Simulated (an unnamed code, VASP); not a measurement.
# TaO2: VASP beside the unnamed code, part 2 of 2

One calculation is typed for both programs; each brings its own data sets. How far apart do they land? The cell is taken from a series of runs on this material, whose earlier steps may have relaxed, scaled, displaced or heated it; both programs get it as it stands.

VASP 6.6.1 and the unnamed code.

So far: The starting structure; the unnamed code: zone-centre phonons, PBE.

## Step 3: VASP: zone-centre phonons, PBE

Level of this step: PBE; plane waves and PAW (Ta_pv, O) (VASP).

The same cell, functional, mesh and smearing now go to VASP, with its own data sets.

Lines of VASP's logs that name or quote its potential files are left out.

INCAR

```
SYSTEM = TaO2
PREC = Accurate
ENCUT = 600
EDIFF = 1E-08
NELM = 120
ISMEAR = 1
SIGMA = 0.15
LREAL = .FALSE.
ALGO = Normal
GGA = PE
NBANDS = 17
LASPH = .TRUE.
LORBIT = 11
LWAVE = .FALSE.
LCHARG = .FALSE.
ISIF = 2
IBRION = 8
GGA_COMPAT = .FALSE.
NELMDL = -8
KPAR = 2
```

POSCAR

```
TaO2
1.0
    2.9759263965      0.0000000000      0.0000000000
   -1.4879631983      2.5772278592      0.0000000000
    0.0000000000      0.0000000000     28.7000000000
Ta O
1 2
Direct
    0.3333333333      0.6666666667      0.3484320557
    0.6666666666      0.3333333334      0.3895865117
    0.6666666666      0.3333333334      0.3072775997
```

KPOINTS

```
Automatic mesh
0
Gamma
18 18 1
0 0 0
```

PAW data sets: Ta_pv and O (PBE family, release 64).

Command:

```
mpirun -np 2 vasp_std
```

Numbers of over 12 decimals in the logs are rounded to 6 here.

What it wrote:

```text
[banner, memory and clock lines left out]
running    2 mpi-ranks, on    1 nodes
 distrk:  each k-point on    1 cores,    2 groups
 distr:  one band on    1 cores,    1 groups

 POSCAR found type information on POSCAR TaO
 POSCAR found :  2 types and       3 ions
 LDA part: xc-table for (Slater+PW92), standard interpolation
 POSCAR, INCAR and KPOINTS ok, starting setup
 FFT: planning ... GRIDC
 FFT: planning ... GRID_SOFT
 FFT: planning ... GRID
 WAVECAR not read
 entering main loop
       N       E                     dE             d eps       ncg     rms          rms(c)
DAV:   1     0.180161883586E+03    0.18016E+03   -0.11429E+04  1554   0.111E+03
DAV:   2    -0.106923146360E+02   -0.19085E+03   -0.18586E+03  1737   0.248E+02
DAV:   3    -0.330841113968E+02   -0.22392E+02   -0.22247E+02  1668   0.916E+01
DAV:   4    -0.334215019018E+02   -0.33739E+00   -0.33603E+00  1760   0.125E+01
DAV:   5    -0.334244157294E+02   -0.29138E-02   -0.29113E-02  1709   0.116E+00
DAV:   6    -0.334244747634E+02   -0.59034E-04   -0.58882E-04  1747   0.153E-01
DAV:   7    -0.334244764766E+02   -0.17132E-05   -0.17068E-05  1779   0.239E-02
DAV:   8    -0.334244765362E+02   -0.59614E-07   -0.59909E-07  1748   0.436E-03    0.271E+01
DAV:   9    -0.289906079918E+02    0.44339E+01   -0.25506E+01  1425   0.405E+01    0.112E+01
DAV:  10    -0.287398401159E+02    0.25077E+00   -0.31433E+00  1374   0.135E+01    0.775E+00
DAV:  11    -0.286430711662E+02    0.96769E-01   -0.49878E-01  1491   0.650E+00    0.144E+00
DAV:  12    -0.286372277995E+02    0.58434E-02   -0.27438E-02  1381   0.161E+00    0.244E-01
DAV:  13    -0.286370700346E+02    0.15776E-03   -0.17328E-03  1785   0.369E-01    0.940E-02
DAV:  14    -0.286370516935E+02    0.18341E-04   -0.15899E-04  1579   0.101E-01    0.313E-02
[...]
DAV:  21    -0.286372754773E+02   -0.52094E-05   -0.13414E-07  1615   0.132E-03    0.312E-04
DAV:  22    -0.286372801267E+02   -0.46494E-05   -0.17792E-07  1586   0.129E-03    0.140E-04
DAV:  23    -0.286372811972E+02   -0.10705E-05   -0.97480E-09  1455   0.333E-04    0.972E-05
DAV:  24    -0.286372824630E+02   -0.12659E-05   -0.33406E-08  1386   0.517E-04    0.927E-05
DAV:  25    -0.286372825927E+02   -0.12966E-06   -0.70429E-10  1240   0.187E-04    0.506E-05
DAV:  26    -0.286372826540E+02   -0.61271E-07   -0.13486E-10   936   0.104E-04    0.160E-05
DAV:  27    -0.286372826742E+02   -0.20256E-07    0.33627E-11   867   0.521E-05    0.121E-05
DAV:  28    -0.286372826808E+02   -0.65863E-08    0.11285E-10   824   0.327E-05
   1 F= -.28637283E+02 E0= -.28635458E+02  d E =-.547397E-02
 Linear response reoptimize wavefunctions to high precision
DAV:   1    -0.286372826849E+02   -0.40986E-08    0.11120E-10  1016   0.217E-05
DAV:   2    -0.286372826849E+02    0.36380E-10    0.12464E-10   754   0.384E-06
 Linear response DOF=           4
 Linear response progress:
  Degree of freedom:   1/  4
       N       E                     dE             d eps       ncg     rms          rms(c)
RMM:   1    -0.137986886695E+00   -0.13799E+00    0.10735E+01  6004   0.237E+01
RMM:   2    -0.163711181505E+00   -0.25724E-01   -0.28706E-02  8259   0.142E+00    0.293E-01
RMM:   3    -0.162786702813E+00    0.92448E-03   -0.31095E-03  9769   0.372E-01    0.168E-01
RMM:   4    -0.162128033639E+00    0.65867E-03   -0.53979E-04 10093   0.165E-01    0.286E-02
RMM:   5    -0.162108106726E+00    0.19927E-04   -0.38527E-05 10813   0.395E-02    0.117E-02
RMM:   6    -0.162101953699E+00    0.61530E-05   -0.30047E-05 10554   0.153E-02    0.410E-03
RMM:   7    -0.162093468179E+00    0.84855E-05   -0.31879E-05 10802   0.547E-03    0.134E-03
RMM:   8    -0.162093827031E+00   -0.35885E-06   -0.19637E-05 11623   0.222E-03    0.271E-04
RMM:   9    -0.162096256681E+00   -0.24296E-05   -0.11388E-05 11190   0.705E-04    0.614E-05
RMM:  10    -0.162096727919E+00   -0.47124E-06   -0.55963E-06 11936   0.272E-04    0.237E-05
RMM:  11    -0.162096764972E+00   -0.37052E-07   -0.29498E-06 11836   0.128E-04    0.135E-05
RMM:  12    -0.162096791576E+00   -0.26604E-07   -0.16195E-06 11496   0.713E-05    0.327E-06
RMM:  13    -0.162096791191E+00    0.38557E-09   -0.90874E-07 11492   0.420E-05    0.444E-06
RMM:  14    -0.162096807175E+00   -0.15984E-07   -0.51579E-07 10581   0.278E-05    0.958E-07
RMM:  15    -0.162096803289E+00    0.38865E-08   -0.26649E-07  8155   0.192E-05    0.216E-06
RMM:  16    -0.162096813853E+00   -0.10565E-07   -0.15767E-07  9010   0.150E-05    0.529E-07
RMM:  17    -0.162096808862E+00    0.49908E-08   -0.91123E-08  7006   0.117E-05    0.115E-06
 first order change of Fermi-energy  -0.52619E-04
 force on displaced ion       1 direction 1 :  14.181   0.003   0.000
 Linear response progress:
  Degree of freedom:   2/  4
       N       E                     dE             d eps       ncg     rms          rms(c)
RMM:   1    -0.269813048946E+00   -0.26981E+00    0.88994E+00  1585   0.220E+01
RMM:   2    -0.289696424807E+00   -0.19883E-01   -0.41838E-02  1949   0.164E+00    0.140E-01
RMM:   3    -0.287615633495E+00    0.20808E-02   -0.41400E-03  2112   0.393E-01    0.133E-01
RMM:   4    -0.286766504650E+00    0.84913E-03   -0.10066E-03  2136   0.197E-01    0.618E-02
RMM:   5    -0.285964226771E+00    0.80228E-03   -0.48547E-04  2101   0.103E-01    0.312E-02
RMM:   6    -0.285691340868E+00    0.27289E-03   -0.18329E-04  2191   0.583E-02    0.883E-03
RMM:   7    -0.285700093274E+00   -0.87524E-05    0.14170E-05  2154   0.162E-02    0.337E-03
RMM:   8    -0.285709615451E+00   -0.95222E-05   -0.22894E-05  2161   0.107E-02    0.207E-03
RMM:   9    -0.285716619164E+00   -0.70037E-05   -0.11853E-05  2220   0.623E-03    0.991E-04
RMM:  10    -0.285722677969E+00   -0.60588E-05   -0.73134E-06  2277   0.424E-03    0.468E-04
RMM:  11    -0.285721776452E+00    0.90152E-06   -0.44582E-07  2326   0.167E-03    0.313E-04
RMM:  12    -0.285720277752E+00    0.14987E-05   -0.16610E-06  2354   0.169E-03    0.156E-04
RMM:  13    -0.285720307632E+00   -0.29880E-07   -0.57227E-07  2328   0.966E-04    0.106E-04
RMM:  14    -0.285721077525E+00   -0.76989E-06   -0.59172E-07  2288   0.605E-04    0.802E-05
RMM:  15    -0.285720805539E+00    0.27199E-06   -0.70497E-07  2260   0.301E-04    0.293E-05
RMM:  16    -0.285720909705E+00   -0.10417E-06   -0.24537E-07  2317   0.136E-04    0.271E-05
RMM:  17    -0.285720973136E+00   -0.63430E-07   -0.10621E-07  2269   0.152E-04    0.655E-06
RMM:  18    -0.285720943079E+00    0.30057E-07   -0.96330E-08  2292   0.603E-05    0.365E-06
RMM:  19    -0.285720948548E+00   -0.54691E-08   -0.70225E-08  2324   0.616E-05    0.995E-07
 first order change of Fermi-energy   0.22449E-03
 force on displaced ion       1 direction 3 :  -0.000   0.000 -36.508
 Linear response progress:
  Degree of freedom:   3/  4
       N       E                     dE             d eps       ncg     rms          rms(c)
RMM:   1    -0.358964134050E+00   -0.35896E+00    0.30487E-01 12862   0.401E+00
RMM:   2    -0.353483632841E+00    0.54805E-02   -0.10047E-02  9121   0.741E-01    0.248E-01
RMM:   3    -0.355025196570E+00   -0.15416E-02   -0.11975E-03  8874   0.216E-01    0.138E-01
RMM:   4    -0.357319831003E+00   -0.22946E-02   -0.54273E-04  8569   0.164E-01    0.255E-02
RMM:   5    -0.357311012622E+00    0.88184E-05   -0.46254E-05 10047   0.366E-02    0.569E-03
RMM:   6    -0.357256255344E+00    0.54757E-04   -0.53539E-06 10420   0.108E-02    0.442E-03
RMM:   7    -0.357256195971E+00    0.59373E-07    0.33895E-07 10528   0.346E-03    0.151E-03
RMM:   8    -0.357268642812E+00   -0.12447E-04   -0.22197E-07 10755   0.150E-03    0.482E-04
RMM:   9    -0.357268923406E+00   -0.28059E-06   -0.12300E-08 10615   0.560E-04    0.322E-04
RMM:  10    -0.357269217062E+00   -0.29366E-06    0.42963E-08 10746   0.226E-04    0.559E-05
RMM:  11    -0.357269210979E+00    0.60829E-08   -0.26305E-08 10422   0.784E-05    0.128E-05
 first order change of Fermi-energy  -0.26976E-04
 force on displaced ion       2 direction 1 :  -0.032   0.002   0.001
 Linear response progress:
  Degree of freedom:   4/  4
       N       E                     dE             d eps       ncg     rms          rms(c)
RMM:   1    -0.411614099844E+00   -0.41161E+00    0.28911E-01  2722   0.393E+00
RMM:   2    -0.403231373437E+00    0.83827E-02   -0.11022E-02  2100   0.696E-01    0.416E-01
RMM:   3    -0.403757243660E+00   -0.52587E-03   -0.18331E-03  2112   0.250E-01    0.233E-01
RMM:   4    -0.404919821980E+00   -0.11626E-02   -0.13532E-03  2100   0.216E-01    0.811E-02
RMM:   5    -0.404974023757E+00   -0.54202E-04   -0.14870E-04  2269   0.746E-02    0.201E-02
RMM:   6    -0.404767311456E+00    0.20671E-03   -0.24710E-05  2088   0.280E-02    0.112E-02
RMM:   7    -0.404651879258E+00    0.11543E-03   -0.53564E-06  2137   0.179E-02    0.262E-03
RMM:   8    -0.404626287108E+00    0.25592E-04   -0.16864E-06  2250   0.553E-03    0.121E-03
RMM:   9    -0.404597444784E+00    0.28842E-04   -0.15762E-06  2275   0.395E-03    0.688E-04
RMM:  10    -0.404576317404E+00    0.21127E-04   -0.15403E-06  2250   0.352E-03    0.331E-04
RMM:  11    -0.404566161141E+00    0.10156E-04   -0.42632E-07  2291   0.162E-03    0.198E-04
RMM:  12    -0.404561939253E+00    0.42219E-05   -0.19209E-07  2282   0.104E-03    0.119E-04
RMM:  13    -0.404560439346E+00    0.14999E-05   -0.42962E-08  2286   0.654E-04    0.575E-05
RMM:  14    -0.404559293938E+00    0.11454E-05    0.19347E-08  2409   0.284E-04    0.356E-05
RMM:  15    -0.404558468317E+00    0.82562E-06    0.22405E-08  2353   0.201E-04    0.228E-05
RMM:  16    -0.404558270235E+00    0.19808E-06    0.12539E-08  2350   0.124E-04    0.802E-06
RMM:  17    -0.404558168283E+00    0.10195E-06    0.60826E-09  2332   0.866E-05    0.523E-06
RMM:  18    -0.404558097519E+00    0.70764E-07   -0.22822E-10  2341   0.565E-05    0.225E-06
RMM:  19    -0.404558079341E+00    0.18178E-07   -0.11597E-09  2362   0.491E-05    0.162E-06
RMM:  20    -0.404558072490E+00    0.68507E-08   -0.12852E-08  2190   0.266E-05    0.769E-07
 first order change of Fermi-energy  -0.24075E+01
 force on displaced ion       2 direction 3 :   0.000  -0.000 -22.552
 Linear response finished
```

From OUTCAR (step 3):

```text
ion  position               nearest neighbor table
   1  0.333  0.667  0.348-   2 2.08   3 2.08   2 2.08   3 2.08   2 2.08   3 2.08
   2  0.667  0.333  0.390-   1 2.08   1 2.08   1 2.08
   3  0.667  0.333  0.307-   1 2.08   1 2.08   1 2.08

  LATTYP: Found a hexagonal cell.
 ALAT       =     2.9759263965
 C/A-ratio  =     9.6440557245

 Subroutine GETGRP returns: Found 12 space group operations
 (whereof  6 operations were pure point group operations)

The static configuration has the point symmetry C_3v.
 The point group associated with its full space group is D_3h.

 Found     37 irreducible k-points:

   k-points           NKPTS =     37   k-points in BZ     NKDIM =     37   number of bands    NBANDS=     17

   dimension x,y,z NGX =    24 NGY =   24 NGZ =  240
   dimension x,y,z NGXF=    48 NGYF=   48 NGZF=  480

   ENCUT  =  600.0 eV  44.10 Ry    6.64 a.u.   5.94  5.94 57.32*2*pi/ulx,y,z

   NELECT =      23.0000    total number of electrons

 k-points in reciprocal lattice and weights: Automatic mesh
   0.00000000  0.00000000  0.00000000       0.003
   0.05555556 -0.00000000  0.00000000       0.019
   0.11111111 -0.00000000  0.00000000       0.019
   0.16666667  0.00000000  0.00000000       0.019
   0.22222222 -0.00000000  0.00000000       0.019
   0.27777778 -0.00000000  0.00000000       0.019
   0.33333333 -0.00000000  0.00000000       0.019
   0.38888889 -0.00000000  0.00000000       0.019
   0.44444444 -0.00000000  0.00000000       0.019
[...]
0.33333333  0.27777778  0.00000000       0.037
   0.33333333  0.33333333  0.00000000       0.006

 average (electrostatic) potential at core
       1 -48.4775       2 -80.7442       3 -80.7442

  Total        0.1873346      0.1873346      0.1097950     -0.0000000      0.0000000      0.0000000
  in kB        1.3635518      1.3635518      0.7991645     -0.0000000      0.0000000      0.0000000
  external PRESSURE =       1.1754227 kB  Pullay stress =       0.0000000 kB

  energy-cutoff  :      600.00
  volume of cell :      220.12
      direct lattice vectors                 reciprocal lattice vectors
     2.975926396  0.000000000  0.000000000     0.336029816  0.194006905  0.000000000
    -1.487963198  2.577227859  0.000000000     0.000000000  0.388013810  0.000000000
     0.000000000  0.000000000 28.700000000     0.000000000  0.000000000  0.034843206

 POSITION                                       TOTAL-FORCE (eV/Angst)
 -----------------------------------------------------------------------------------
     -0.00000      1.71815     10.00000        -0.000000      0.000000     -0.000000
      1.48796      0.85908     11.18113         0.000000      0.000000      0.082841
      1.48796      0.85908      8.81887        -0.000000     -0.000000     -0.082841
 -----------------------------------------------------------------------------------
    total drift:                                0.000001     -0.000000      0.000029

 Eigenvectors and eigenvalues of the dynamical matrix
 ----------------------------------------------------

   1 f  =   20.247949 THz   127.221617 2PiTHz  675.398887 cm-1    83.738752 meV
             X         Y         Z           dx          dy          dz
     -0.000000  1.718152 10.000000    -0.000000   -0.000000    0.000000
      1.487963  0.859076 11.181133     0.000000    0.000000   -0.707107
      1.487963  0.859076  8.818867    -0.000000   -0.000000    0.707107

   2 f  =   18.119225 THz   113.846447 2PiTHz  604.392282 cm-1    74.935059 meV
             X         Y         Z           dx          dy          dz
     -0.000000  1.718152 10.000000    -0.000000   -0.000000    0.387548
      1.487963  0.859076 11.181133     0.000000    0.000000   -0.651846
      1.487963  0.859076  8.818867    -0.000000   -0.000000   -0.651846

   3 f  =   10.484748 THz    65.877615 2PiTHz  349.733550 cm-1    43.361414 meV
             X         Y         Z           dx          dy          dz
     -0.000000  1.718152 10.000000    -0.000000   -0.000000    0.000000
      1.487963  0.859076 11.181133     0.312942   -0.634088    0.000000
      1.487963  0.859076  8.818867    -0.312942    0.634088    0.000000

   4 f  =   10.484748 THz    65.877615 2PiTHz  349.733550 cm-1    43.361414 meV
             X         Y         Z           dx          dy          dz
     -0.000000  1.718152 10.000000     0.000000    0.000000   -0.000000
      1.487963  0.859076 11.181133    -0.634088   -0.312942   -0.000000
      1.487963  0.859076  8.818867     0.634088    0.312942   -0.000000

   5 f  =    0.011863 THz     0.074535 2PiTHz    0.395695 cm-1     0.049060 meV
             X         Y         Z           dx          dy          dz
     -0.000000  1.718152 10.000000     0.469740    0.793613   -0.000000
      1.487963  0.859076 11.181133     0.139272    0.235297   -0.000000
      1.487963  0.859076  8.818867     0.139272    0.235297   -0.000000

   6 f  =    0.011863 THz     0.074535 2PiTHz    0.395695 cm-1     0.049060 meV
             X         Y         Z           dx          dy          dz
     -0.000000  1.718152 10.000000     0.793613   -0.469740   -0.000000
      1.487963  0.859076 11.181133     0.235297   -0.139272   -0.000000
      1.487963  0.859076  8.818867     0.235297   -0.139272   -0.000000

   7 f/i=    0.001973 THz     0.012397 2PiTHz    0.065812 cm-1     0.008160 meV
             X         Y         Z           dx          dy          dz
     -0.000000  1.718152 10.000000    -0.000000   -0.000000   -0.921849
      1.487963  0.859076 11.181133    -0.000000   -0.000000   -0.274038
      1.487963  0.859076  8.818867    -0.000000   -0.000000   -0.274038

   8 f/i=   11.318181 THz    71.114228 2PiTHz  377.533879 cm-1    46.808214 meV
             X         Y         Z           dx          dy          dz
     -0.000000  1.718152 10.000000     0.346754    0.171128   -0.000000
      1.487963  0.859076 11.181133    -0.584768   -0.288591    0.000000
      1.487963  0.859076  8.818867    -0.584768   -0.288591   -0.000000

   9 f/i=   11.318181 THz    71.114228 2PiTHz  377.533879 cm-1    46.808214 meV
             X         Y         Z           dx          dy          dz
     -0.000000  1.718152 10.000000     0.171128   -0.346754    0.000000
      1.487963  0.859076 11.181133    -0.288591    0.584768    0.000000
      1.487963  0.859076  8.818867    -0.288591    0.584768   -0.000000

 ELASTIC MODULI CONTR FROM IONIC RELAXATION (kBar)
 Direction    XX          YY          ZZ          XY          YZ          ZX
 --------------------------------------------------------------------------------
 XX         -58.8510    -58.8510   -178.4051      0.0000     -0.0000     -0.0000
 YY         -58.8510    -58.8510   -178.4051      0.0000      0.0000      0.0000
 ZZ        -178.4051   -178.4051   -540.8302      0.0000      0.0000      0.0000
 XY           0.0000      0.0000      0.0000     -0.0000     -0.0000     -0.0000
 YZ          -0.0000      0.0000      0.0000     -0.0000   -124.0449      0.0000
 ZX          -0.0000      0.0000      0.0000     -0.0000      0.0000   -163.1536
 --------------------------------------------------------------------------------
```

This run has no spin polarisation. Its electron count is odd, so without a moment it is a metal by construction.

## Step 4: Comparison

Known differences besides the potentials themselves: the unnamed code cuts the interaction across the vacuum, VASP repeats the sheet without a dipole correction; the data sets hold 25 valence electrons in the unnamed code (on its default PAW (the set named soft_2) files) and 23 in VASP; the cutoff is 420 eV in the unnamed code and 600 eV in VASP. Total energies have different zeros and are not compared.

Compared:

```
                                                   quantity  unnamed   VASP  difference
optical mode 1 to 2 (imaginary, printed as negative) (cm⁻¹)  -385.1  -377.5        -7.6
                                 optical mode 3 to 4 (cm⁻¹)   343.3   349.7     -1.85 %
                                      optical mode 5 (cm⁻¹)   606.1   604.4     +0.28 %
                                      optical mode 6 (cm⁻¹)   673.3   675.4     -0.31 %
```

Modes are paired by rising frequency, not by their patterns, so a pair may set unlike modes beside each other; they are those without the splitting of longitudinal modes. Where the cell holds vacuum, a pressure given here is an average over it and none of the material.

## Step 5: Summary of results

```
r.m.s. difference of the optical zone-centre modes, each program's sorted by frequency (zone-centre phonons, PBE) : 5.9 cm⁻¹
difference in optical mode 3 to 4 (zone-centre phonons, PBE)                                                      : -1.8 %
```

In words: The r.m.s. difference of the optical zone-centre modes, each program's sorted by frequency is 5.9 cm⁻¹ (zone-centre phonons, PBE). The data sets hold unlike numbers of valence electrons (25 in the unnamed code and 23 in VASP), so part of the differences may come from the potentials. Among the rows given in per cent, the largest difference of the zone-centre phonons, PBE pair is in optical mode 3 to 4, -1.8 %. Such differences can come from data sets, numerical settings and the points named under the comparisons, not from the functional's error against experiment.

[Lines on the potential files, build, host, timing and source positions are cut from VASP's logs without a mark.]

[Logs are printed without paths, hosts, clocks, repeated set-up lines and the standing remarks that a program may print on its own settings, such as how far it seeks lower states.]

[Hosts, paths, dates, database ids (printed as entryN), source tags and the programs' standing remarks are cut or masked in the printed files.]

[VASP runs that did not converge can be left out without a line of their own.]
